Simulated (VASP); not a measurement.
MgSe (space group P6_3mc): the formation energy from VASP (plane waves, PAW) at several levels of theory. The references are the elements' solids at the same level; no temperature or zero-point terms are added.

```csv
level,formation energy (eV/atom)
LDA,-1.256
r2SCAN,-1.476
```

The cell of the LDA run:

```xyz
4
Lattice="4.1668 0.0000 0.0000 -2.0834 3.6086 0.0000 0.0000 0.0000 6.7188" Properties=species:S:1:pos:R:3 pbc="T T T"
Mg     2.0834     1.2029     3.3477
Mg     0.0000     2.4057     6.7071
Se     2.0834     1.2029     5.8907
Se     0.0000     2.4057     2.5313
```

Only levels that ran to the end are used. Left out are those held back, those with too coarse a band path, GW runs whose mesh misses a band edge, hybrids' fits of cells that aren't cubic and levels without matching references; a question may draw on a part of the rest.
